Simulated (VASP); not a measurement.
# Sr3Hg (Pm-3m) in VASP: notebook

Sr3Hg is run at these levels: PBEsol; tasks: single point.

Program: VASP 6.6.1. These are calculated values, not measurements. Logs are shortened: lines on timing, memory, paths and dates and some standing lists are left out, and cuts for length are marked.

## (1) The cell of the first run

It takes space group Pm-3m (No. 221, cubic). The conventional cell has a = 5.338 Å, b = 5.338 Å, c = 5.338 Å, α = 90.00°, β = 90.00°, γ = 90.00°. Hg (site symmetry m-3m) has 12 Sr at 3.77 Å within 5.0 Å. Sr (site symmetry 4/mmm) has 4 Hg at 3.77 Å and 8 Sr at 3.77 Å within 5.0 Å.

## (2) Single point, PBEsol

Contents of INCAR:

```
PREC = Accurate
ENCUT = 520
EDIFF = 1E-6
ISMEAR = -1
SIGMA = 0.1
LREAL = F
LASPH = T
NELM = 60
ALGO = Normal
ISIF = 2
LWAVE = F
LCHARG = F
GGA = PS
NBANDS = 29
```

Contents of KPOINTS:

```
Automatic mesh
0
Gamma
  9 9 9
```

Contents of POSCAR:

```
Sr3Hg
1.0
    5.3379653279      0.0000000000      0.0000000000
    0.0000000000      5.3379653279      0.0000000000
    0.0000000000      0.0000000000      5.3379653279
Hg Sr
1 3
Direct
    0.0000000000      0.0000000000      0.0000000000
    0.0000000000      0.5000000000      0.5000000000
    0.5000000000      0.0000000000      0.5000000000
    0.5000000000      0.5000000000      0.0000000000
```

Potentials or basis: VASP PAW PBE potentials, release 64 (Hg, Sr_sv).

Started as:

```bash
> cat potpaw_PBE.64/Hg/POTCAR potpaw_PBE.64/Sr_sv/POTCAR > POTCAR
> mpirun -np 1 vasp_std > vasp.out
```

OUTCAR:

```text
PREC = Accurate
   ENCUT = 520
   EDIFF = 1E-6
   ISMEAR = -1
   LREAL = F
   LASPH = T
   NELM = 60
   ISIF = 2
   GGA = PS

 ion  position               nearest neighbor table
   1  0.000  0.000  0.000-   2 3.77   3 3.77   4 3.77   2 3.77   3 3.77   2 3.77   4 3.77   2 3.77
                             3 3.77   4 3.77   3 3.77   4 3.77
   2  0.000  0.500  0.500-   1 3.77   3 3.77   4 3.77   1 3.77   4 3.77   1 3.77   3 3.77   1 3.77
                             3 3.77   4 3.77   4 3.77   3 3.77
   3  0.500  0.000  0.500-   1 3.77   2 3.77   4 3.77   1 3.77   4 3.77   2 3.77   4 3.77   4 3.77
                             1 3.77   2 3.77   1 3.77   2 3.77
   4  0.500  0.500  0.000-   1 3.77   2 3.77   3 3.77   2 3.77   3 3.77   1 3.77   3 3.77   3 3.77
                             1 3.77   2 3.77   2 3.77   1 3.77

  LATTYP: Found a simple cubic cell.
 ALAT       =     5.3379653279

  Lattice vectors:

 A1 = (   5.3379653279,   0.0000000000,   0.0000000000)
 A2 = (   0.0000000000,   5.3379653279,   0.0000000000)
 A3 = (   0.0000000000,   0.0000000000,   5.3379653279)

Analysis of symmetry for initial positions (statically):
=====================================================================
 Subroutine PRICEL returns:
 Original cell was already a primitive cell.

 Routine SETGRP: Setting up the symmetry group for a
 simple cubic supercell.

 Subroutine GETGRP returns: Found 48 space group operations
 (whereof 48 operations were pure point group operations)
 out of a pool of 48 trial point group operations.

The static configuration has the point symmetry O_h .

Analysis of symmetry for dynamics (positions and initial velocities):
=====================================================================
 Subroutine PRICEL returns:
 Original cell was already a primitive cell.

 Routine SETGRP: Setting up the symmetry group for a
 simple cubic supercell.

 Subroutine GETGRP returns: Found 48 space group operations
 (whereof 48 operations were pure point group operations)
 out of a pool of 48 trial point group operations.

The dynamic configuration has the point symmetry O_h .

 Subroutine INISYM returns: Found 48 space group operations
 (whereof 48 operations are pure point group operations),
 and found     1 'primitive' translations

----------------------------------------------------------------------------------------

                                     Primitive cell

  volume of cell :     152.0993

  direct lattice vectors                    reciprocal lattice vectors
     5.337965328  0.000000000  0.000000000     0.187337298  0.000000000  0.000000000
     0.000000000  5.337965328  0.000000000     0.000000000  0.187337298  0.000000000
     0.000000000  0.000000000  5.337965328     0.000000000  0.000000000  0.187337298

  length of vectors
     5.337965328  5.337965328  5.337965328     0.187337298  0.187337298  0.187337298

  position of ions in fractional coordinates (direct lattice)
     0.000000000  0.000000000  0.000000000
     0.000000000  0.500000000  0.500000000
     0.500000000  0.000000000  0.500000000
     0.500000000  0.500000000  0.000000000

  ion indices of the primitive-cell ions
   primitive index   ion index
                 1           1
                 2           2
                 3           3
                 4           4

----------------------------------------------------------------------------------------

 KPOINTS: Automatic mesh

Automatic generation of k-mesh.
 Grid dimensions read from file:
 generate k-points for:    9    9    9

 Generating k-lattice:

  Cartesian coordinates                     Fractional coordinates (reciprocal lattice)
     0.020815255  0.000000000  0.000000000     0.111111111  0.000000000  0.000000000
     0.000000000  0.020815255  0.000000000     0.000000000  0.111111111  0.000000000
     0.000000000  0.000000000  0.020815255     0.000000000  0.000000000  0.111111111

  Length of vectors
     0.020815255  0.020815255  0.020815255

  Shift w.r.t. Gamma in fractional coordinates (k-lattice)
     0.000000000  0.000000000  0.000000000

 Subroutine IBZKPT returns following result:
 ===========================================

 Found     35 irreducible k-points:

 Following reciprocal coordinates:
            Coordinates               Weight
  0.000000  0.000000  0.000000      1.000000
  0.111111  0.000000  0.000000      6.000000
  0.222222  0.000000  0.000000      6.000000
  0.333333  0.000000  0.000000      6.000000
  0.444444  0.000000  0.000000      6.000000
  0.111111  0.111111  0.000000     12.000000
[... 16 lines left out ...]
  0.333333  0.333333  0.111111     24.000000
  0.444444  0.333333  0.111111     48.000000
 [... further k-points ...]
   k-points           NKPTS =     35   k-points in BZ     NKDIM =     35   number of bands    NBANDS=     29
   number of dos      NEDOS =    301   number of ions     NIONS =      4
   total plane-waves  NPLWV =  64000
   dimension x,y,z NGX =    40 NGY =   40 NGZ =   40
   dimension x,y,z NGXF=    80 NGYF=   80 NGZF=   80
   ions per type =               1   3
   NGX,Y,Z   is equivalent  to a cutoff of  12.46, 12.46, 12.46 a.u.
   NGXF,Y,Z  is equivalent  to a cutoff of  24.92, 24.92, 24.92 a.u.
 SYSTEM =  unknown system
   PREC   = accura    normal or accurate (medium, high low for compatibility)
   ISTART =      0    job   : 0-new  1-cont  2-samecut
   ICHARG =      2    charge: 1-file 2-atom 10-const
   ISPIN  =      1    spin polarized calculation?
   LNONCOLLINEAR =      F non collinear calculations
   LSORBIT =      F    spin-orbit coupling
   LASPH  =      T    aspherical Exc in radial PAW
   ENCUT  =  520.0 eV  38.22 Ry    6.18 a.u.   9.93  9.93  9.93*2*pi/ulx,y,z
   NELM   =     60;   NELMIN=  2; NELMDL= -5     # of ELM steps
   EDIFF  = 0.1E-05   stopping-criterion for ELM
   LREAL  =      F    real-space projection
   EDIFFG = 0.1E-04   stopping-criterion for IOM
   NSW    =      0    number of steps for IOM
   IBRION =     -1    ionic relax: 0-MD 1-quasi-New 2-CG
   NFREE  =      0    steps in history (QN), initial steepest desc. (CG)
   ISIF   =      2    stress and relaxation
   ISYM   =      2    0-nonsym 1-usesym 2-fastsym
   POTIM  = 0.5000    time-step for ionic-motion
   TEBEG  =    0.0;   TEEND  =   0.0 temperature during run
   PSTRESS=    0.0 pullay stress
   NELECT =      42.0000    total number of electrons
   NUPDOWN=      -1.0000    fix difference up-down
   EMIN   =  10.00;   EMAX   =-10.00  energy-range for DOS
   EFERMI =   0.00;   METHOD = LEGACY
   ISMEAR =    -1;   SIGMA  =   0.10  broadening in eV -4-tet -1-fermi 0-gaus
   EFERMI_NEDOS =   21; number of points for ismear=-14 and -15
   IALGO  =     38    algorithm
   IMIX   =      4    mixing-type and parameters
     AMIX     =   0.40;   BMIX     =  1.00
     AMIX_MAG =   1.60;   BMIX_MAG =  1.00
  volume/ion in A,a.u.               =      38.02       256.60
  Fermi-wavevector in a.u.,A,eV,Ry     =   1.066061  2.014564 15.462840  1.136487
  Thomas-Fermi vector in A             =   2.201633
   LORBIT       =      0    0 simple, 1 ext, 2 COOP (PROOUT), +10 PAW based schemes
   GGA     = PS    functional components
   LHFCALC =     F    Hartree Fock is set to
   AEXX    =    0.0000 exact exchange contribution
   IVDW    =     0    specifies the selected vdW correction
   LEPSILON=     F    determine dielectric tensor
   LRPA    =     F    only Hartree local field effects (RPA)
 non-spin polarized calculation
  energy-cutoff  :      520.00
  volume of cell :      152.10
 maximum number of plane-waves:      4110
 NGX is ok and might be reduce to    40
   NGX = 19   NGY = 19   NGZ = 19

 number of electron      42.0000002 magnetization

 Free energy of the ion-electron system (eV)
  ---------------------------------------------------
  ext. energy  EPLUGINS =         0.00000000
  ---------------------------------------------------
  free energy    TOTEN  =        -6.67641846 eV

  energy without entropy =       -6.48795450  energy(sigma->0) =       -6.58218648

 E-fermi :   2.3468     XC(G=0):  -8.6853

 val. band max:        2.3166503124   @ k =   0.1111   0.0000   0.0000
 cond. band min:       2.3704902505   @ k =   0.4444   0.2222   0.2222
 fundamental gap:      0.0538399381
 Fermi energy:         2.3467816585

 k-point     1 :       0.0000    0.0000    0.0000
  band No.  band energies     occupation
      1     -33.7771      2.00000
      2     -33.7054      2.00000
      3     -33.7054      2.00000
      4     -16.0139      2.00000
      5     -16.0139      2.00000
      6     -16.0139      2.00000
[... 21 lines left out ...]
     28       5.2480      0.00000
     29       6.4048      0.00000

 k-point     2 :       0.1111    0.0000    0.0000
  band No.  band energies     occupation
      1     -33.7751      2.00000
      2     -33.7073      2.00000
      3     -33.7054      2.00000
      4     -16.0065      2.00000
      5     -16.0065      2.00000
      6     -16.0028      2.00000
[... 21 lines left out ...]
     28       5.3976      0.00000
     29       6.2922      0.00000

 k-point     3 :       0.2222    0.0000    0.0000
  band No.  band energies     occupation
      1     -33.7697      2.00000
      2     -33.7127      2.00000
      3     -33.7053      2.00000
      4     -15.9861      2.00000
      5     -15.9861      2.00000
      6     -15.9705      2.00000
[... 21 lines left out ...]
     28       5.3207      0.00000
     29       6.0230      0.00000

 k-point     4 :       0.3333    0.0000    0.0000
  band No.  band energies     occupation
      1     -33.7619      2.00000
      2     -33.7205      2.00000
      3     -33.7053      2.00000
      4     -15.9587      2.00000
      5     -15.9587      2.00000
      6     -15.9194      2.00000
[... 597 lines left out ...]
     28       5.2516      0.00000
     29       5.5461      0.00000

 k-point    23 :       0.3333    0.3333    0.1111
  band No.  band energies     occupation
      1     -33.7483      2.00000
      2     -33.7231      2.00000
      3     -33.7159      2.00000
      4     -16.0240      2.00000
      5     -15.9165      2.00000
      6     -15.8533      2.00000
[... 21 lines left out ...]
     28       5.3469      0.00000
     29       5.9396      0.00000

 k-point    24 :       0.4444    0.3333    0.1111
  band No.  band energies     occupation
      1     -33.7417      2.00000
      2     -33.7278      2.00000
      3     -33.7176      2.00000
      4     -16.0187      2.00000
      5     -15.9440      2.00000
      6     -15.8459      2.00000
[... 21 lines left out ...]
     28       5.3610      0.00000
     29       5.6163      0.00000

 [... further k-points ...]

------------------------ aborting loop because EDIFF is reached ----------------------------------------

  FORCE on cell =-STRESS in cart. coord.  units (eV):
  Direction    XX          YY          ZZ          XY          YZ          ZX
  --------------------------------------------------------------------------------------
  -------------------------------------------------------------------------------------
  Total        0.1869906      0.1869906      0.1869906      0.0000000      0.0000000      0.0000000
  in kB        1.9697133      1.9697133      1.9697133      0.0000000      0.0000000      0.0000000
  external PRESSURE =       1.9697133 kB  Pullay stress =       0.0000000 kB

 VOLUME and BASIS-vectors are now :
 -----------------------------------------------------------------------------
  energy-cutoff  :      520.00
  volume of cell :      152.10
      direct lattice vectors                 reciprocal lattice vectors
     5.337965328  0.000000000  0.000000000     0.187337298  0.000000000  0.000000000
     0.000000000  5.337965328  0.000000000     0.000000000  0.187337298  0.000000000
     0.000000000  0.000000000  5.337965328     0.000000000  0.000000000  0.187337298

 POSITION                                       TOTAL-FORCE (eV/Angst)
 -----------------------------------------------------------------------------------
      0.00000      0.00000      0.00000         0.000000      0.000000      0.000000
      0.00000      2.66898      2.66898         0.000000      0.000000      0.000000
      2.66898      0.00000      2.66898         0.000000      0.000000      0.000000
      2.66898      2.66898      0.00000         0.000000      0.000000      0.000000
 -----------------------------------------------------------------------------------
    total drift:                               -0.000000     -0.000000     -0.000000

  FREE ENERGIE OF THE ION-ELECTRON SYSTEM (eV)
  ---------------------------------------------------
  free  energy   TOTEN  =        -6.6764184589 eV

  energy  without entropy=       -6.4879544953  energy(sigma->0) =       -6.58218648
```

Run time: 2.5 min. Hardware: 1 thread of Intel Xeon 8259CL, shared host; peak memory 0.33 GiB.

Results:

```yaml
Free_energy: -6.6764 eV
Pressure: 0.2 GPa
Band_gap_on_the_k_mesh: zero (bands 21 and 22 overlap by 0.61 eV)
```

Levels at points of the mesh, in eV from the Fermi level:
| k point | band 17 | band 18 | band 19 | band 20 | band 21 | band 22 | band 23 | band 24 | band 25 | band 26 |
| --- | --- | --- | --- | --- | --- | --- | --- | --- | --- | --- |
| (0.00, 0.00, 0.00) | -6.79 | -5.60 | -1.93 | 0.33 | 0.33 | 0.81 | 0.81 | 0.81 | 1.22 | 1.22 |

Caveat: the PAW data sets were made with another functional, which shifts forces and pressure a little; spin-orbit coupling is left out, which moves the levels of the heavy elements.

[end of part 1 of 2]
